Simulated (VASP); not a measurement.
These are PBE GGA, VASP's PBE PAW potentials (set 64) (plane waves; VASP 6.6.1) values and carry that method's errors.

Input for VASP

**INCAR**
```
SYSTEM = Pm
PREC = Accurate; ENCUT = 300; LREAL = .FALSE.
LASPH = .TRUE.
EDIFF = 1E-6; NELM = 100; ALGO = Normal
LMAXMIX = 6
ISMEAR = 0; SIGMA = 0.272
GGA = PE
ISPIN = 2
ISIF = 2
LWAVE = .FALSE.; LCHARG = .FALSE.; LORBIT = 11
```

POSCAR:
```
Pm
1
    3.6505720000     0.0000000000     0.0000000000
   -1.8252860000     3.1614880000     0.0000000000
    0.0000000000     0.0000000000    11.7169170000
Pm
4
Direct
  0.0000000000   0.0000000000   0.0000000000
  0.0000000000   0.0000000000   0.5000000000
  0.3333330000   0.6666670000   0.2500000000
  0.6666670000   0.3333330000   0.7500000000
```

**KPOINTS**
```
Automatic mesh
0
Gamma
9 9 3
0 0 0
```

POTCAR, in this order: Pm (PBE.64 set). Program: vasp_std. The INCAR's line for the spin-polarised start is left out here.

The run wrote:

**OSZICAR**
```
...
DAV:  12    -0.324986297741E+02   -0.15241E+00   -0.34605E+01  6904   0.277E+01    0.403E+01
DAV:  13    -0.308424967088E+02    0.16561E+01   -0.86464E+00  8056   0.151E+01    0.193E+01
DAV:  14    -0.307296518929E+02    0.11284E+00   -0.30094E+00  7528   0.673E+00    0.136E+01
DAV:  15    -0.307190449656E+02    0.10607E-01   -0.11287E+00  7924   0.354E+00    0.974E+00
DAV:  16    -0.307306120560E+02   -0.11567E-01   -0.35215E-01  7536   0.173E+00    0.968E+00
DAV:  17    -0.307114723169E+02    0.19140E-01   -0.25106E-01  7344   0.145E+00    0.743E+00
DAV:  18    -0.307597242030E+02   -0.48252E-01   -0.35577E-01  7680   0.198E+00    0.793E+00
DAV:  19    -0.309766321046E+02   -0.21691E+00   -0.61962E-01  7528   0.285E+00    0.149E+01
DAV:  20    -0.308198983445E+02    0.15673E+00   -0.11118E+00  7160   0.543E+00    0.418E+00
DAV:  21    -0.309712940305E+02   -0.15140E+00   -0.58865E-01  7872   0.291E+00    0.508E+00
DAV:  22    -0.309735604614E+02   -0.22664E-02   -0.11416E-01  7544   0.122E+00    0.425E+00
DAV:  23    -0.310150368461E+02   -0.41476E-01   -0.12411E-01  7152   0.117E+00    0.451E+00
DAV:  24    -0.310125217490E+02    0.25151E-02   -0.87420E-02  7248   0.148E+00    0.390E+00
DAV:  25    -0.310364108306E+02   -0.23889E-01   -0.63555E-02  8200   0.896E-01    0.584E+00
DAV:  26    -0.310165908964E+02    0.19820E-01   -0.49558E-02  7952   0.113E+00    0.381E+00
DAV:  27    -0.310112338693E+02    0.53570E-02   -0.53596E-02  7480   0.718E-01    0.197E+00
DAV:  28    -0.310157419999E+02   -0.45081E-02   -0.27919E-02  7952   0.414E-01    0.168E+00
DAV:  29    -0.310183381315E+02   -0.25961E-02   -0.19808E-02  7728   0.177E-01    0.136E+00
DAV:  30    -0.310194768037E+02   -0.11387E-02   -0.17121E-02  7160   0.235E-01    0.101E+00
DAV:  31    -0.310209445238E+02   -0.14677E-02   -0.13897E-02  7752   0.147E-01    0.898E-01
DAV:  32    -0.310247929691E+02   -0.38484E-02   -0.16964E-02  8024   0.314E-01    0.911E-01
DAV:  33    -0.310304461627E+02   -0.56532E-02   -0.26787E-02  7920   0.562E-01    0.933E-01
DAV:  34    -0.310353062599E+02   -0.48601E-02   -0.24945E-02  7716   0.326E-01    0.592E-01
DAV:  35    -0.310384256822E+02   -0.31194E-02   -0.21952E-02  8080   0.222E-01    0.484E-01
DAV:  36    -0.310413578915E+02   -0.29322E-02   -0.23172E-02  7904   0.272E-01    0.314E-01
DAV:  37    -0.310441419418E+02   -0.27841E-02   -0.27772E-02  7856   0.336E-01    0.138E-01
DAV:  38    -0.310485145512E+02   -0.43726E-02   -0.37199E-02  7504   0.245E-01    0.397E-01
DAV:  39    -0.310512387677E+02   -0.27242E-02   -0.26445E-02  7368   0.163E-01    0.568E-01
DAV:  40    -0.310526716324E+02   -0.14329E-02   -0.16228E-02  7048   0.118E-01    0.698E-01
DAV:  41    -0.310535003123E+02   -0.82868E-03   -0.13598E-02  6656   0.106E-01    0.753E-01
DAV:  42    -0.310545267375E+02   -0.10264E-02   -0.11668E-02  5784   0.881E-02    0.809E-01
DAV:  43    -0.310554511390E+02   -0.92440E-03   -0.10378E-02  6808   0.766E-02    0.851E-01
DAV:  44    -0.310548779410E+02    0.57320E-03   -0.89973E-03  7808   0.150E-01    0.849E-01
DAV:  45    -0.310547751798E+02    0.10276E-03   -0.75999E-03  7576   0.997E-02    0.886E-01
DAV:  46    -0.310562131150E+02   -0.14379E-02   -0.73549E-03  7816   0.107E-01    0.854E-01
DAV:  47    -0.310581825011E+02   -0.19694E-02   -0.80780E-03  7928   0.146E-01    0.820E-01
DAV:  48    -0.310597938634E+02   -0.16114E-02   -0.82081E-03  7856   0.152E-01    0.743E-01
DAV:  49    -0.310609211763E+02   -0.11273E-02   -0.72758E-03  7704   0.109E-01    0.732E-01
DAV:  50    -0.310613844513E+02   -0.46328E-03   -0.62126E-03  6128   0.664E-02    0.728E-01
DAV:  51    -0.310613076053E+02    0.76846E-04   -0.52940E-03  6548   0.672E-02    0.737E-01
DAV:  52    -0.310619231451E+02   -0.61554E-03   -0.48248E-03  5616   0.532E-02    0.734E-01
DAV:  53    -0.310623370894E+02   -0.41394E-03   -0.42692E-03  5632   0.439E-02    0.738E-01
DAV:  54    -0.310618366146E+02    0.50047E-03   -0.38886E-03  6720   0.729E-02    0.745E-01
DAV:  55    -0.310644813914E+02   -0.26448E-02   -0.55710E-03  7984   0.178E-01    0.724E-01
DAV:  56    -0.310609724151E+02    0.35090E-02   -0.52145E-03  7720   0.248E-01    0.783E-01
DAV:  57    -0.310618292026E+02   -0.85679E-03   -0.35909E-03  6664   0.597E-02    0.814E-01
DAV:  58    -0.310626463274E+02   -0.81712E-03   -0.29801E-03  6024   0.561E-02    0.798E-01
DAV:  59    -0.310643683420E+02   -0.17220E-02   -0.44739E-03  7352   0.114E-01    0.727E-01
DAV:  60    -0.310649472146E+02   -0.57887E-03   -0.44621E-03  6992   0.648E-02    0.701E-01
DAV:  61    -0.310671524172E+02   -0.22052E-02   -0.57371E-03  7792   0.171E-01    0.584E-01
DAV:  62    -0.310697506038E+02   -0.25982E-02   -0.76780E-03  7760   0.208E-01    0.466E-01
DAV:  63    -0.310706874785E+02   -0.93687E-03   -0.61813E-03  7512   0.103E-01    0.460E-01
DAV:  64    -0.310714100992E+02   -0.72262E-03   -0.59170E-03  6408   0.626E-02    0.456E-01
DAV:  65    -0.310712800997E+02    0.13000E-03   -0.52707E-03  5752   0.621E-02    0.453E-01
DAV:  66    -0.310715451505E+02   -0.26505E-03   -0.44746E-03  5152   0.355E-02    0.462E-01
DAV:  67    -0.310729968276E+02   -0.14517E-02   -0.44541E-03  7816   0.947E-02    0.456E-01
DAV:  68    -0.310768959616E+02   -0.38991E-02   -0.77701E-03  7752   0.334E-01    0.413E-01
DAV:  69    -0.310787097698E+02   -0.18138E-02   -0.61636E-03  7728   0.219E-01    0.343E-01
DAV:  70    -0.310787961106E+02   -0.86341E-04   -0.40918E-03  6044   0.742E-02    0.347E-01
DAV:  71    -0.310781365247E+02    0.65959E-03   -0.32082E-03  7688   0.963E-02    0.387E-01
DAV:  72    -0.310801980231E+02   -0.20615E-02   -0.42396E-03  7880   0.189E-01    0.300E-01
DAV:  73    -0.310799933462E+02    0.20468E-03   -0.29464E-03  6696   0.661E-02    0.282E-01
DAV:  74    -0.310825234308E+02   -0.25301E-02   -0.57552E-03  7936   0.331E-01    0.196E-01
DAV:  75    -0.310827339362E+02   -0.21051E-03   -0.34454E-03  6768   0.721E-02    0.182E-01
DAV:  76    -0.310835587494E+02   -0.82481E-03   -0.35805E-03  8024   0.110E-01    0.170E-01
DAV:  77    -0.310838743488E+02   -0.31560E-03   -0.35006E-03  5820   0.384E-02    0.165E-01
DAV:  78    -0.310841384753E+02   -0.26413E-03   -0.32774E-03  5256   0.254E-02    0.175E-01
DAV:  79    -0.310848228090E+02   -0.68433E-03   -0.36466E-03  7736   0.715E-02    0.161E-01
DAV:  80    -0.310849707399E+02   -0.14793E-03   -0.24373E-03  5516   0.231E-02    0.167E-01
DAV:  81    -0.310855354861E+02   -0.56475E-03   -0.21327E-03  8008   0.797E-02    0.171E-01
DAV:  82    -0.310855680622E+02   -0.32576E-04   -0.16326E-03  5568   0.252E-02    0.179E-01
DAV:  83    -0.310857615139E+02   -0.19345E-03   -0.13488E-03  4624   0.228E-02    0.184E-01
DAV:  84    -0.310856653436E+02    0.96170E-04   -0.11626E-03  5580   0.362E-02    0.199E-01
DAV:  85    -0.310857725899E+02   -0.10725E-03   -0.10092E-03  4536   0.179E-02    0.210E-01
DAV:  86    -0.310864090192E+02   -0.63643E-03   -0.11643E-03  7920   0.996E-02    0.244E-01
DAV:  87    -0.310864169511E+02   -0.79319E-05   -0.84530E-04  5776   0.214E-02    0.251E-01
DAV:  88    -0.310864680924E+02   -0.51141E-04   -0.72098E-04  4388   0.132E-02    0.251E-01
DAV:  89    -0.310865809933E+02   -0.11290E-03   -0.64983E-04  4344   0.179E-02    0.241E-01
DAV:  90    -0.310865717084E+02    0.92849E-05   -0.55725E-04  4440   0.162E-02    0.242E-01
DAV:  91    -0.310860677107E+02    0.50400E-03   -0.57927E-04  7660   0.867E-02    0.273E-01
DAV:  92    -0.310863457613E+02   -0.27805E-03   -0.41550E-04  5836   0.290E-02    0.272E-01
DAV:  93    -0.310863846340E+02   -0.38873E-04   -0.35247E-04  4076   0.103E-02    0.275E-01
DAV:  94    -0.310864328271E+02   -0.48193E-04   -0.30860E-04  3300   0.799E-03    0.277E-01
DAV:  95    -0.310866654903E+02   -0.23266E-03   -0.30673E-04  6232   0.349E-02    0.276E-01
DAV:  96    -0.310873432598E+02   -0.67777E-03   -0.73747E-04  7616   0.153E-01    0.252E-01
DAV:  97    -0.310871509858E+02    0.19227E-03   -0.30473E-04  6868   0.519E-02    0.256E-01
DAV:  98    -0.310869825952E+02    0.16839E-03   -0.25709E-04  6796   0.396E-02    0.272E-01
DAV:  99    -0.310870315334E+02   -0.48938E-04   -0.22987E-04  4760   0.119E-02    0.273E-01
DAV: 100    -0.310871567913E+02   -0.12526E-03   -0.22077E-04  4968   0.231E-02
   1 F= -.31087157E+02 E0= -.30746359E+02  d E =-.681595E+00  mag=    21.2411
```

**OUTCAR**
```
------------------------ aborting loop EDIFF was not reached (unconverged)  ----------------------------
  FORCE on cell =-STRESS in cart. coord.  units (eV):
  Direction    XX          YY          ZZ          XY          YZ          ZX
  --------------------------------------------------------------------------------------
  Total       -0.3601226     -0.3601226     -0.4696126      0.0000000      0.0000000      0.0000000
  in kB       -4.2667296     -4.2667294     -5.5639669      0.0000000      0.0000000      0.0000000
  external PRESSURE =      -4.6991420 kB  Pullay stress =       0.0000000 kB
  volume of cell :      135.23
      direct lattice vectors                 reciprocal lattice vectors
     3.650572000  0.000000000  0.000000000     0.273929675  0.158153376  0.000000000
    -1.825286000  3.161488000  0.000000000     0.000000000  0.316306752  0.000000000
     0.000000000  0.000000000 11.716917000     0.000000000  0.000000000  0.085346683
 POSITION                                       TOTAL-FORCE (eV/Angst)
 -----------------------------------------------------------------------------------
      0.00000      0.00000      0.00000        -0.000000      0.000000      0.000000
      0.00000      0.00000      5.85846        -0.000000      0.000000      0.000000
     -0.00000      2.10766      2.92923         0.000000      0.000000      0.000000
      1.82529      1.05383      8.78769         0.000000      0.000000     -0.000000
 -----------------------------------------------------------------------------------
    total drift:                                0.000000     -0.000000      0.000000
  FREE ENERGIE OF THE ION-ELECTRON SYSTEM (eV)
  ---------------------------------------------------
  free  energy   TOTEN  =       -31.0871567913 eV

  energy  without entropy=      -30.4055617404  energy(sigma->0) =      -30.74635927

 total charge

# of ion       s       p       d       f       tot
--------------------------------------------------
    1        2.042   5.526   0.506   4.376  12.450
    2        2.042   5.526   0.506   4.376  12.450
    3        2.043   5.527   0.503   4.395  12.467
    4        2.043   5.527   0.503   4.395  12.467
--------------------------------------------------
tot          8.168  22.105   2.019  17.541  49.834

 magnetization (x)

# of ion       s       p       d       f       tot
--------------------------------------------------
    1       -0.004   0.011   0.230   4.362   4.599
    2       -0.004   0.011   0.230   4.362   4.599
    3       -0.005   0.013   0.212   4.381   4.601
    4       -0.005   0.013   0.212   4.381   4.601
--------------------------------------------------
tot         -0.018   0.048   0.885  17.485  18.400
```
(Selected blocks of OUTCAR.)

stdout:
```
...
 -----------------------------------------------------------------------------
|                                                                             |
|           W    W    AA    RRRRR   N    N  II  N    N   GGGG   !!!           |
|           W    W   A  A   R    R  NN   N  II  NN   N  G    G  !!!           |
|           W    W  A    A  R    R  N N  N  II  N N  N  G       !!!           |
|           W WW W  AAAAAA  RRRRR   N  N N  II  N  N N  G  GGG   !            |
|           WW  WW  A    A  R   R   N   NN  II  N   NN  G    G                |
|           W    W  A    A  R    R  N    N  II  N    N   GGGG   !!!           |
|                                                                             |
|     The electronic self-consistency was not achieved in the given           |
|     number of steps (NELM). The forces and other quantities evaluated       |
|     might not be reliable so examine the results carefully. If you find     |
|     spurious results, we suggest increasing NELM, if you were close to      |
|     convergence or switching to a different ALGO or adjusting the           |
|     density mixing parameters otherwise.                                    |
|                                                                             |
 -----------------------------------------------------------------------------

 -----------------------------------------------------------------------------
|                                                                             |
|           W    W    AA    RRRRR   N    N  II  N    N   GGGG   !!!           |
|           W    W   A  A   R    R  NN   N  II  NN   N  G    G  !!!           |
|           W    W  A    A  R    R  N N  N  II  N N  N  G       !!!           |
|           W WW W  AAAAAA  RRRRR   N  N N  II  N  N N  G  GGG   !            |
|           WW  WW  A    A  R   R   N   NN  II  N   NN  G    G                |
|           W    W  A    A  R    R  N    N  II  N    N   GGGG   !!!           |
|                                                                             |
|     Your highest band is occupied at some k-points! Unless you are          |
|     performing a calculation for an insulator or semiconductor, without     |
|     unoccupied bands, you have included TOO FEW BANDS!! Please increase     |
|     the parameter NBANDS in file INCAR to ensure that the highest band      |
|     is unoccupied at all k-points. It is always recommended to include      |
|     a few unoccupied bands to accelerate the convergence of                 |
|     molecular-dynamics runs (even for insulators or semiconductors),        |
|     since the presence of unoccupied bands improves wavefunction            |
|     prediction and helps to suppress 'band-crossings'.                      |
|                                                                             |
 -----------------------------------------------------------------------------

   1 F= -.31087157E+02 E0= -.30746359E+02  d E =-.681595E+00  mag=    21.2411
```

The run did not converge; its last values are not results.

At this cut-off the stress carries a Pulay error, which pulls relaxed volumes low. The run has a spin-polarised start.

The structure comes from a computed database's Pm entry; how it stands against other phases isn't given here. The cell was not relaxed at this level, and its lattice vectors were scaled by 0.98, which makes the volume 5.9 % smaller than the unscaled cell's. VASP warned that the highest band is occupied, so more bands are needed.
